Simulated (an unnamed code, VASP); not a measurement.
# GeCl2: VASP beside the unnamed code

Wanted: the spread between two codes on one cell, functional and k mesh. The cell is generated by rule, not measured, and may not be a known phase. The cell is taken from a series of runs on this material, whose earlier steps may have relaxed, scaled, displaced or heated it; both programs get it as it stands.

Program: the unnamed code. Level of theory: plane waves, with VASP 6.6.1 beside it; r2SCAN. Results are calculated unless marked as measured.

The structure was built from a prototype and need not be the compound's stable phase.

### 1. Set-up

The structure is tetragonal, space group P4_12_12 (No. 92). Conventional cell: a = 6.321 Å, b = 6.321 Å, c = 7.890 Å, α = 90.00°, β = 90.00°, γ = 90.00°. Nearest to Ge lie 4 Cl at 2.28 to 2.69 Å. Cl has 2 Ge at 2.28 to 2.69 Å nearest. Farther neighbours and most contacts between anions are not listed.

### 2. VASP: single point, r2SCAN, pair 1

With cell and atoms fixed, the geometry can't cause a difference; cores, projectors, grids and the points listed under the comparison can.

Lines of VASP's logs that name or quote its potential files are left out.

File INCAR:

```
SYSTEM = GeCl2
PREC = Accurate
ENCUT = 550
EDIFF = 1E-06
NELM = 120
ISMEAR = 0
SIGMA = 0.02
LREAL = .FALSE.
ALGO = Normal
METAGGA = R2SCAN
LASPH = .TRUE.
NBANDS = 69
LORBIT = 11
LWAVE = .FALSE.
LCHARG = .FALSE.
ISIF = 2
GGA_COMPAT = .FALSE.
EFERMI = MIDGAP
LMIXTAU = .TRUE.
KPAR = 2
```

File POSCAR:

```
GeCl2
1.0
    6.3207850091      0.0000000000      0.0000000000
    0.0000000000      6.3207850091      0.0000000000
    0.0000000000      0.0000000000      7.8904741693
Ge Cl
4 8
Direct
    0.9721752999      0.0278247001      0.0000000000
    0.0278247001      0.9721752999      0.5000000000
    0.4721752999      0.4721752999      0.2500000000
    0.5278247001      0.5278247001      0.7500000000
    0.2884000443      0.3088877759      0.0388593578
    0.3088877759      0.2884000443      0.4611406422
    0.6911122241      0.7115999557      0.9611406422
    0.7115999557      0.6911122241      0.5388593578
    0.7884000443      0.1911122241      0.2111406422
    0.8088877759      0.2115999557      0.7888593578
    0.1911122241      0.7884000443      0.2888593578
    0.2115999557      0.8088877759      0.7111406422
```

File KPOINTS:

```
Automatic mesh
0
Gamma
4 4 4
0 0 0
```

Potentials, in the order of the species: Ge_d and Cl (PBE family, release 64).

Started as:

```bash
$ mpirun -np 2 vasp_std
```

Numbers of over 12 decimals in the logs are rounded to 6 here.

Log:

```text
[banner, memory and clock lines left out]
running    2 mpi-ranks, on    1 nodes
 distrk:  each k-point on    1 cores,    2 groups
 distr:  one band on    1 cores,    1 groups

 POSCAR found type information on POSCAR GeCl
 POSCAR found :  2 types and      12 ions
|                                                                             |
|               ----> ADVICE to this user running VASP <----                  |
|                                                                             |
|     You enforced a specific xc type in the INCAR file but a different       |
|     [... a line on the potential file left out ...]
|     I HOPE YOU KNOW WHAT YOU ARE DOING!                                     |
|                                                                             |

 LDA part: xc-table for (None), standard interpolation
 POSCAR, INCAR and KPOINTS ok, starting setup
 FFT: planning ... GRIDC
 FFT: planning ... GRID_SOFT
 FFT: planning ... GRID
 WAVECAR not read
 entering main loop
       N       E                     dE             d eps       ncg     rms          rms(c)
DAV:   1     0.149741928821E+04    0.14974E+04   -0.49353E+04  3420   0.304E+03
DAV:   2     0.224994082923E+03   -0.12724E+04   -0.12055E+04  2564   0.961E+02
DAV:   3    -0.103147582094E+03   -0.32814E+03   -0.31396E+03  2932   0.247E+02
DAV:   4    -0.133743235644E+03   -0.30596E+02   -0.30057E+02  2984   0.891E+01
DAV:   5    -0.134976088482E+03   -0.12329E+01   -0.12250E+01  3040   0.173E+01    0.161E+01
DAV:   6    -0.124497829633E+03    0.10478E+02   -0.46787E+00  3455   0.137E+01    0.116E+01
DAV:   7    -0.106460333774E+03    0.18037E+02   -0.56672E+00  2952   0.893E+00    0.254E+00
DAV:   8    -0.112738606341E+03   -0.62783E+01   -0.30067E+00  2738   0.737E+00    0.187E+00
DAV:   9    -0.113259335801E+03   -0.52073E+00   -0.32370E-01  3128   0.262E+00    0.121E+00
DAV:  10    -0.112869092825E+03    0.39024E+00   -0.11521E+00  2518   0.483E+00    0.111E+00
DAV:  11    -0.113238914983E+03   -0.36982E+00   -0.11423E+00  2494   0.516E+00    0.577E-01
DAV:  12    -0.113407051030E+03   -0.16814E+00   -0.10959E-01  2648   0.170E+00    0.404E-01
DAV:  13    -0.113400921068E+03    0.61300E-02   -0.62344E-03  2931   0.432E-01    0.271E-01
DAV:  14    -0.113409971123E+03   -0.90501E-02   -0.54837E-03  2529   0.427E-01    0.160E-01
DAV:  15    -0.113408711068E+03    0.12601E-02   -0.12913E-03  2918   0.218E-01    0.128E-01
DAV:  16    -0.113409855358E+03   -0.11443E-02   -0.92969E-04  2656   0.154E-01    0.115E-01
DAV:  17    -0.113410979773E+03   -0.11244E-02   -0.91771E-04  2524   0.169E-01    0.698E-02
DAV:  18    -0.113410842590E+03    0.13718E-03   -0.79657E-05  2960   0.453E-02    0.342E-02
DAV:  19    -0.113410964102E+03   -0.12151E-03   -0.36436E-05  2251   0.376E-02    0.197E-02
DAV:  20    -0.113411001233E+03   -0.37132E-04   -0.87064E-06  2256   0.172E-02    0.100E-02
DAV:  21    -0.113411035038E+03   -0.33805E-04   -0.20715E-05  2241   0.290E-02    0.367E-03
DAV:  22    -0.113411037811E+03   -0.27729E-05   -0.27744E-06  2218   0.104E-02    0.136E-03
DAV:  23    -0.113411038038E+03   -0.22755E-06   -0.48245E-07  1623   0.396E-03
   1 F= -.11341104E+03 E0= -.11341104E+03  d E =0.000000E+00
```

Parts of OUTCAR (step 2):

```text
ion  position               nearest neighbor table
   1  0.972  0.028  0.000-   9 2.28  10 2.28   5 2.69   7 2.69
   2  0.028  0.972  0.500-  11 2.28  12 2.28   6 2.69   8 2.69
   3  0.472  0.472  0.250-   5 2.28   6 2.28   9 2.69  11 2.69
   4  0.528  0.528  0.750-   7 2.28   8 2.28  10 2.69  12 2.69
   5  0.288  0.309  0.039-   3 2.28   1 2.69
   6  0.309  0.288  0.461-   3 2.28   2 2.69
   7  0.691  0.712  0.961-   4 2.28   1 2.69
   8  0.712  0.691  0.539-   4 2.28   2 2.69
   9  0.788  0.191  0.211-   1 2.28   3 2.69
  10  0.809  0.212  0.789-   1 2.28   4 2.69
  11  0.191  0.788  0.289-   2 2.28   3 2.69
  12  0.212  0.809  0.711-   2 2.28   4 2.69

  LATTYP: Found a simple tetragonal cell.
 ALAT       =     6.3207850091
 C/A-ratio  =     1.2483376919

 Subroutine GETGRP returns: Found  8 space group operations
 (whereof  2 operations were pure point group operations)

The static configuration has the point symmetry C_2 .
 The point group associated with its full space group is D_4 .

 Found     18 irreducible k-points:

   k-points           NKPTS =     18   k-points in BZ     NKDIM =     18   number of bands    NBANDS=     69

   dimension x,y,z NGX =    48 NGY =   48 NGZ =   60
   dimension x,y,z NGXF=    96 NGYF=   96 NGZF=  120

   ENCUT  =  550.0 eV  40.42 Ry    6.36 a.u.  12.09 12.09 15.09*2*pi/ulx,y,z

   NELECT =     112.0000    total number of electrons

 k-points in reciprocal lattice and weights: Automatic mesh
   0.00000000  0.00000000  0.00000000       0.016
   0.25000000  0.00000000  0.00000000       0.062
   0.50000000  0.00000000  0.00000000       0.031
   0.25000000  0.25000000  0.00000000       0.062
   0.50000000  0.25000000  0.00000000       0.062
   0.50000000  0.50000000  0.00000000       0.016
   0.00000000  0.00000000  0.25000000       0.031
   0.25000000  0.00000000  0.25000000       0.125
   0.50000000  0.00000000  0.25000000       0.062
[...]
0.50000000  0.25000000  0.50000000       0.062
   0.50000000  0.50000000  0.50000000       0.016

 average (electrostatic) potential at core
       1 -82.4455       2 -82.4455       3 -82.4455       4 -82.4455       5 -97.0311
       6 -97.0311       7 -97.0311       8 -97.0311       9 -97.0311      10 -97.0311
      11 -97.0311      12 -97.0311

 E-fermi :   2.9063

 k-point     1 :       0.0000    0.0000    0.0000
  band No.  band energies     occupation
    ...
     52      -0.7452      2.00000
     53      -0.4359      2.00000
     54       0.2954      2.00000
     55       0.2954      2.00000
     56       1.7857      2.00000
     57       4.4635      0.00000
     58       4.4704      0.00000
     59       4.4704      0.00000
     60       5.1581      0.00000
     61       6.6129      0.00000
    ...

 k-point     2 :       0.2500    0.0000    0.0000
  band No.  band energies     occupation
    ...
     52      -0.7357      2.00000
     53      -0.4841      2.00000
     54       0.3356      2.00000
     55       0.4487      2.00000
     56       1.4150      2.00000
     57       4.3226      0.00000
     58       4.3843      0.00000
     59       4.8129      0.00000
     60       4.9244      0.00000
     61       5.9852      0.00000
    ...

 k-point     3 :       0.5000    0.0000    0.0000
  band No.  band energies     occupation
    ...
     52      -0.7662      2.00000
     53       0.0740      2.00000
     54       0.0740      2.00000
     55       0.7883      2.00000
     56       0.7883      2.00000
     57       4.0097      0.00000
     58       4.0097      0.00000
     59       5.5271      0.00000
     60       5.5271      0.00000
     61       5.6386      0.00000
    ...

  Total        6.4862996      6.4862996     12.1115129      0.0000000      0.0000000      0.0000000
  in kB       32.9657108     32.9657108     61.5550714      0.0000000      0.0000000      0.0000000
  external PRESSURE =      42.4954977 kB  Pullay stress =       0.0000000 kB

  energy-cutoff  :      550.00
  volume of cell :      315.24
      direct lattice vectors                 reciprocal lattice vectors
     6.320785009  0.000000000  0.000000000     0.158208197  0.000000000  0.000000000
     0.000000000  6.320785009  0.000000000     0.000000000  0.158208197  0.000000000
     0.000000000  0.000000000  7.890474169     0.000000000  0.000000000  0.126735096

 POSITION                                       TOTAL-FORCE (eV/Angst)
 -----------------------------------------------------------------------------------
      6.14491      0.17587      0.00000         0.447947     -0.447947     -0.000000
      0.17587      6.14491      3.94524        -0.447947      0.447947     -0.000000
      2.98452      2.98452      1.97262         0.447947      0.447947     -0.000000
      3.33627      3.33627      5.91786        -0.447947     -0.447947     -0.000000
      1.82291      1.95241      0.30662        -0.331877     -0.138779     -0.469527
      1.95241      1.82291      3.63862        -0.138779     -0.331877      0.469527
      4.36837      4.49787      7.58386         0.138779      0.331877      0.469527
      4.49787      4.36837      4.25186         0.331877      0.138779     -0.469527
      4.98331      1.20798      1.66600        -0.331877      0.138779      0.469527
      5.11281      1.33748      6.22447        -0.138779      0.331877     -0.469527
      1.20798      4.98331      2.27924         0.138779     -0.331877     -0.469527
      1.33748      5.11281      5.61124         0.331877     -0.138779      0.469527
 -----------------------------------------------------------------------------------
    total drift:                               -0.000000      0.000000      0.000000

  FREE ENERGIE OF THE ION-ELECTRON SYSTEM (eV)
  ---------------------------------------------------
  free  energy   TOTEN  =      -113.4110380385 eV

  energy  without entropy=     -113.4110380385  energy(sigma->0) =     -113.41103804

 total charge
# of ion       s       p       d       tot
------------------------------------------
    1        1.369   0.678  10.060  12.107
    2        1.369   0.678  10.060  12.107
    3        1.369   0.678  10.060  12.107
    4        1.369   0.678  10.060  12.107
    5        1.616   3.552   0.000   5.167
    6        1.616   3.552   0.000   5.167
    7        1.616   3.552   0.000   5.167
    8        1.616   3.552   0.000   5.167
    9        1.616   3.552   0.000   5.167
   10        1.616   3.552   0.000   5.167
   11        1.616   3.552   0.000   5.167
   12        1.616   3.552   0.000   5.167
--------------------------------------------------
tot         18.403  31.124  40.239  89.766

[... 3 further parts left out ...]
```

The gap is read on the k-mesh alone, so it is an upper bound where the band edges lie off the mesh. The PAW data sets were made with PBE, which is usual practice but a small mismatch for other functionals.

### 3. The unnamed code: single point, r2SCAN, pair 1

The unnamed code runs on its default PAW (the set named soft_2) files.

The same cell, functional, mesh and smearing now go to the unnamed code, which takes its cutoff from its data sets.

File input.yaml:

```yaml
crystal:
  lattice:
    - [6.3207850091, 0.0, 0.0]
    - [0.0, 6.3207850091, 0.0]
    - [0.0, 0.0, 7.8904741693]
  atoms:
    - { symbol: Ge, position: [-0.0278247001, 0.0278247001, 0.0] }
    - { symbol: Ge, position: [0.0278247001, -0.0278247001, 0.5] }
    - { symbol: Ge, position: [0.4721752999, 0.4721752999, 0.25] }
    - { symbol: Ge, position: [0.5278247001, 0.5278247001, 0.75] }
    - { symbol: Cl, position: [0.2884000443, 0.3088877759, 0.0388593578] }
    - { symbol: Cl, position: [0.3088877759, 0.2884000443, 0.4611406422] }
    - { symbol: Cl, position: [0.6911122241, 0.7115999557, -0.0388593578] }
    - { symbol: Cl, position: [0.7115999557, 0.6911122241, 0.5388593578] }
    - { symbol: Cl, position: [0.7884000443, 0.1911122241, 0.2111406422] }
    - { symbol: Cl, position: [0.8088877759, 0.2115999557, 0.7888593578] }
    - { symbol: Cl, position: [0.1911122241, 0.7884000443, 0.2888593578] }
    - { symbol: Cl, position: [0.2115999557, 0.8088877759, 0.7111406422] }
kpoints:
  mp_grid: { grid: [4, 4, 4] }
hamiltonian:
  xc: r2scan
scf:
  occupations: { method: gaussian, width: 0.02 }
output:
  forces: true
  stress: true
  eigenvalues: true
```

Started as:

```bash
$ dft run input.yaml --threads 8 --pin off --max-ram 14336MiB --backend cpu --events-out ev --progress --plain --runs-dir out
```

Log:

```text
Engine: dft, aarch64-unknown-linux-gnu
Pseudopotentials: kind: paw
Pseudopotential: Ge, paw, valence charge 14, recommended cutoff 500 eV (meta_gga), Ge.paw
Pseudopotential: Cl, paw, valence charge 7, recommended cutoff 500 eV (meta_gga), Cl.paw
Functional definition: r2SCAN
  parameter k0 = 0.174
  parameter k1 = 0.065
  parameter a1 = 4.9479
  exchange = r2scan_x(k0 = k0, k1 = k1, a1 = a1)
  correlation = r2scan_c
Crystal: 12 atoms, lattice volume = 315.243 Å³
Basis set: ecut = 500 eV, 8073 PW (Γ), exchange–correlation on 192×192×240 points (64 copies of the dense FFT grid, shifted against one another)
Bands: 68, of which v1, the nominal top of the filled ones, is band 56 counted from 1 (55 counted from 0)
Symmetry: 8 space group operations
Space group: P41212 (ITA 92), of the structure as read, at distance tolerance 6.8e-5 Å
k-points: 18 of 64
Non-local potential: Ge, projectors of the file, l = 0: 2, l = 1: 2, l = 2: 3, l = 3: 1
Non-local potential: Cl, projectors of the file, l = 0: 2, l = 1: 2, l = 2: 2
PAW form: soft (Blöchl's): semilocal exchange-correlation on the pseudo side does not see the compensation charge
PAW frozen core: Ge, regenerated for the run's functional (the file was generated under x = pbe(κ = 0.804, μ = 0.219515), c = pbe(β = 0.066725))
PAW frozen core: Cl, regenerated for the run's functional (the file was generated under x = pbe(κ = 0.804, μ = 0.219515), c = pbe(β = 0.066725))
PAW one-centre angular grid: Ge, 590 points (default); XC on 160 Gauss nodes
PAW one-centre angular grid: Cl, 302 points (default); XC on 160 Gauss nodes
Initial density: superposition of atomic densities (neutral atoms: chi_scale 0, normalization atom), corrected by the library's trained network
Initial wavefunctions: pseudopotential atomic-orbital guess
Functional: x = r2scan, c = r2scan; τ floored in thin density (d = 2e-4 eV/Å³)
SCF iter   1: F=—  HF=-25889.406886 eV  |F-HF|=—  |Δ(HF+E_count)|=         —  Δρ=5.36e-3  dr2=5.76e-2  dr2_τ=3.75e-2  ethr=1.77e-3  ⟨swp⟩=6.4  Hψ=4860  notcnv=0
preconditioner: auto → Resta (q_TF=auto, 2.296 Å⁻¹)  ε∞=3.5  [insulator: Δε(μ)=2.160 eV  Ē_g=11.150 eV  σ=0.020 eV  W_gap=1.00  n_scr=64 (ndim 8)  ℏωp=17.7 eV  f_vac=0.139  D(μ)=0.00/eV (n_scr^D=0)  ε∞_Penn≈3.5]
SCF iter   2: F=—  HF=-25889.471184 eV  |F-HF|=—  |Δ(HF+E_count)|=   6.43e-2  Δρ=2.55e-3  dr2=1.59e-2  dr2_τ=3.71e-4  ethr=5.14e-5  ⟨swp⟩=2.8  Hψ=2537  notcnv=0  defer=142
SCF iter   3: F=—  HF=-25889.470129 eV  |F-HF|=—  |Δ(HF+E_count)|=   1.06e-3  Δρ=1.04e-3  dr2=2.31e-3  dr2_τ=5.37e-5  ethr=1.42e-5  ⟨swp⟩=2.1  Hψ=1659  notcnv=0  defer=88
automatic band count: iteration 3 solves 65 bands in place of 68: the levels show a gap, and the empty bands left out lie too high to hold charge; the band table lists the bands solved (type scf.n_extra_bands for more)
SCF iter   4: F=—  HF=-25889.470380 eV  |F-HF|=—  |Δ(HF+E_count)|=   2.51e-4  Δρ=1.55e-4  dr2=6.12e-5  dr2_τ=6.55e-6  ethr=2.06e-6  ⟨swp⟩=2.0  Hψ=2090  notcnv=0  defer=88
SCF iter   5: F=—  HF=-25889.470548 eV  |F-HF|=—  |Δ(HF+E_count)|=   1.68e-4  Δρ=4.61e-5  dr2=7.70e-6  dr2_τ=5.66e-7  ethr=5.46e-8  ⟨swp⟩=2.0  Hψ=1874  notcnv=0  defer=88
SCF iter   6: F=—  HF=-25889.470553 eV  |F-HF|=—  |Δ(HF+E_count)|=   5.08e-6  Δρ=1.22e-5  dr2=6.04e-7  dr2_τ=3.84e-8  ethr=6.87e-9  ⟨swp⟩=2.0  Hψ=1586  notcnv=0  defer=88
SCF iter   7: F=-25889.470553 eV  HF=-25889.470553 eV  |F-HF|=3.32e-8  |Δ(HF+E_count)|=   3.85e-7  Δρ=2.69e-6  dr2=3.63e-8  dr2_τ=1.32e-9  ethr=8.93e-11  ⟨swp⟩=10.4  Hψ=5062  notcnv=0
SCF 1 converged in 7 iterations: F = -25889.470553 eV  dr2 = 3.63e-8
  greatest PAW one-centre occupation: 0.998 electrons in one spin orbital (limit 2), on the Ge atom at site 1 (counted from 0), in its partial waves of l = 2
SCF converged after 7 iterations
Free energy (F): -25889.470553 eV
Harris-Foulkes:  -25889.470553 eV  (|F-HF|=3.32e-8)
Internal energy: -25889.470553 eV  (E = F + TS)
E sigma→0 (E₀):  -25889.470553 eV
Fermi energy:    4.703833 eV
--- Per-component energies (eV) ---
  E_band       = -1093.428582
  E_kinetic    = 1725.184884
  E_local      = -13718.821004  (includes V_loc(G=0)·N_el)
  E_nonlocal   = 1884.529972
  E_hartree    = 5751.054030
  E_xc         = -1107.400287
  E_vxc        = -1346.840972  (∫ρ·V_xc dr)
  E_paw        = -13440.344423  (= ΣΔE_a)
  E_vpaw       = -1211.881275  (= ΣTr[D̂ρ^β])
  E_aug_tail   = 0.000363  (compensation charges beyond the density's cutoff)
  E_vtau       = 72.287187  (kinetic-family band-sum trace: ∫τ·v_τ [+ j·A + Jᵃ·Aᵃ] dr)
  E_ewald      = -6978.239772
  E_core_change = -5.434317  (= ΣΔE_core)
  E_smearing   = -0.000000  (= −TS)
  E_closure    = 0.000000  (closes the sum)
  Σ components = -25889.470553   (vs F -25889.470553, Δ=0.00e0)
--- Forces (eV/Å), atoms counted from 1 ---
  atom   1  Ge     0.44124038    -0.44124038     0.00000000
  atom   2  Ge    -0.44124038     0.44124038    -0.00000000
  atom   3  Ge     0.44124038     0.44124038    -0.00000000
  atom   4  Ge    -0.44124038    -0.44124038     0.00000000
  atom   5  Cl    -0.33118547    -0.13761453    -0.47322279
  atom   6  Cl    -0.13761453    -0.33118547     0.47322279
  atom   7  Cl     0.13761453     0.33118547     0.47322279
  atom   8  Cl     0.33118547     0.13761453    -0.47322279
  atom   9  Cl    -0.33118547     0.13761453     0.47322279
  atom  10  Cl    -0.13761453     0.33118547    -0.47322279
  atom  11  Cl     0.13761453    -0.33118547    -0.47322279
  atom  12  Cl     0.33118547    -0.13761453     0.47322279
  max |Σ_I F_I| component: 1.11e-16 eV/Å
--- Stress (GPa, compression-positive) ---
        3.361802       0.000000       0.000000
        0.000000       3.361802       0.000000
        0.000000       0.000000       6.261645
  P = ⅓ Tr σ = 4.3284 GPa (43.284 kbar)
--- Band table (eV; the first three rows and the last of 18) ---
  k-point 0: bands = [... 52 lower, 1.3768, 2.0948, 2.0948, 3.5833, 6.2538, 6.2706, 6.2706, 6.9520, ... 5 higher]
  k-point 1: bands = [... 52 lower, 1.3379, 1.6728, 2.8118, 3.6020, 6.2572, 6.3635, 6.5658, 6.9556, ... 5 higher]
  k-point 2: bands = [... 52 lower, 1.4939, 1.4939, 3.3954, 3.3954, 6.3674, 6.3674, 6.9060, 6.9060, ... 5 higher]
  k-point 17: bands = [... 52 lower, 2.2496, 2.2496, 2.2496, 2.2496, 7.0689, 7.0689, 7.0689, 7.0689, ... 5 higher]
```

Run time: 14 s. Hardware: 8 threads of Arm Neoverse N1, shared host; peak memory 1.7 GiB.

The run ends at a pressure of 4.33 GPa, with forces up to 0.62 eV/Å.

### 4. Differences

Known differences besides the potentials themselves: VASP keeps PBE cores, the unnamed code makes them for the functional; the cutoff is 500 eV in the unnamed code and 550 eV in VASP. Total energies have different zeros and are not compared.

The two programs side by side:

| quantity | unnamed code | VASP | difference |
| --- | --- | --- | --- |
| pressure (GPa) | 4.33 | 4.25 | +0.08 |
| gap on the k mesh (eV) | 2.204 | 2.207 | -0.003 |

Forces on 7 of the 12 atoms, those with the largest forces and the largest differences (eV/Å; atoms numbered as in POSCAR):

| atom | unnamed code x, y, z | VASP x, y, z |
| --- | --- | --- |
| Ge1 | 0.441, -0.441, 0.000 | 0.448, -0.448, 0.000 |
| Ge2 | -0.441, 0.441, 0.000 | -0.448, 0.448, 0.000 |
| Ge3 | 0.441, 0.441, 0.000 | 0.448, 0.448, 0.000 |
| Ge4 | -0.441, -0.441, 0.000 | -0.448, -0.448, 0.000 |
| Cl7 | 0.138, 0.331, 0.473 | 0.139, 0.332, 0.470 |
| Cl8 | 0.331, 0.138, -0.473 | 0.332, 0.139, -0.470 |
| Cl10 | -0.138, 0.331, -0.473 | -0.139, 0.332, -0.470 |

The forces differ by 3.7 meV/Å r.m.s., which is 1.0 % of the r.m.s. force of 0.350 eV/Å (both taken over all components). A gap on the mesh is an upper bound, since the band edges may lie between its points.

(Continued in part 2 of 2.)

[Lines on the potential files, build, host, timing and source positions are cut from VASP's logs without a mark.]

[Logs are printed without paths, hosts, clocks, repeated set-up lines and the standing remarks that a program may print on its own settings, such as how far it seeks lower states.]

[Hosts, paths, dates, database ids (printed as entryN), source tags and the programs' standing remarks are cut or masked in the printed files.]

[VASP runs that did not converge can be left out without a line of their own.]
